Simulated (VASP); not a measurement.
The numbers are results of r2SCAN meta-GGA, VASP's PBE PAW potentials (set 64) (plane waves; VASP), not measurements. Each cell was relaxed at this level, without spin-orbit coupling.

Q: Which of these comes out without a gap?
A. MgSe, Fm-3m (225)
B. HfC, Fm-3m (225)
C. Mg3Sb2, P-3m1 (164)
D. PbSe, Fm-3m (225)

A: B, HfC, Fm-3m (225). The others have gaps of 0.56 eV (Mg3Sb2, P-3m1 (164)), 0.67 eV (PbSe, Fm-3m (225)), 2.45 eV (MgSe, Fm-3m (225)).
